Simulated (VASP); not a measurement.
VASP runs on CaCd$_{2}$As$_{2}$ (space group P-3m1) share one base input (LDA (Ceperley-Alder, Perdew-Zunger), plane waves, VASP's LDA PAW potentials (set 64)) and change the settings named in each case.

### INCAR
```
# general
SYSTEM =Ca(CdAs)2
PREC   =Accurate
ENCUT  =300
LREAL  =F
LASPH  =T

# electronic loop
EDIFF  =1E-6
NELM   =100
ALGO   =Normal
LMAXMIX=4

# smearing
ISMEAR =-1
SIGMA  =0.05

# ions
ISIF   =2

# output
LWAVE  =F
LCHARG =F
```

### POSCAR
```
Ca(CdAs)2
1.0
  4.4138800000   0.0000000000   0.0000000000
 -2.2069400000   3.8225320000   0.0000000000
  0.0000000000   0.0000000000   7.2060600000
Ca Cd As
1 2 2
Direct
  0.0000000000   0.0000000000   0.0000000000
  0.3333330000   0.6666670000   0.6332500000
  0.6666670000   0.3333330000   0.3667500000
  0.3333330000   0.6666670000   0.2376600000
  0.6666670000   0.3333330000   0.7623400000
```

### KPOINTS
```
Automatic mesh
0
Gamma
7 7 4
0 0 0
```

POTCAR, in this order: Ca_sv Cd As (LDA.64 set). Program: vasp_std.

| change | E(σ→0) (eV/atom) | pressure (GPa) | largest force (eV/Å) | −TS (eV) |
|---|---|---|---|---|
| base run | -3.7997 | -3.76 | 0.051 | -0.0009 |
| GGA = PS, POTCAR Ca_sv Cd As (PBE.64 set) | -3.5367 | ___ | ___ | ___ |
| GGA_COMPAT = .FALSE., LNONCOLLINEAR = .TRUE., LSORBIT = .TRUE., MAGMOM = 0.0 0.0 0.0 0.0 0.0 0.0 0.0 0.0 0.0 0.0 0.0 0.0 0.0 0.0 0.0, program vasp_ncl | -3.8180 | ___ | ___ | -0.0009 |
| KPOINTS 2×2×1 Γ-centred mesh | -3.5613 | -2.14 | 1.184 | -0.0464 |

Q: Fill in the missing entries.

A: 
- GGA = PS, POTCAR Ca_sv Cd As (PBE.64 set), pressure (GPa): -1.63
- GGA = PS, POTCAR Ca_sv Cd As (PBE.64 set), largest force (eV/Å): 0.023
- GGA = PS, POTCAR Ca_sv Cd As (PBE.64 set), −TS (eV): -0.0007
- GGA_COMPAT = .FALSE., LNONCOLLINEAR = .TRUE., LSORBIT = .TRUE., MAGMOM = 0.0 0.0 0.0 0.0 0.0 0.0 0.0 0.0 0.0 0.0 0.0 0.0 0.0 0.0 0.0, program vasp_ncl, pressure (GPa): -3.80
- GGA_COMPAT = .FALSE., LNONCOLLINEAR = .TRUE., LSORBIT = .TRUE., MAGMOM = 0.0 0.0 0.0 0.0 0.0 0.0 0.0 0.0 0.0 0.0 0.0 0.0 0.0 0.0 0.0, program vasp_ncl, largest force (eV/Å): 0.054

Energies of different potentials or functionals have different zeros.  At 300 eV the pressure can carry a Pulay error.

Left out are runs that ran out of time, are held back, or changed the cell or the kind of run, fixed moments of cells without a moment, rows past the twelfth, gaps on odd meshes, pressures of charged cells and columns that move by less than the noise.

The structure comes from a computed database's CaCd2As2 entry (P-3m1); how it stands against other phases isn't given here. The cell was not relaxed at this level, forces remain on its atoms.
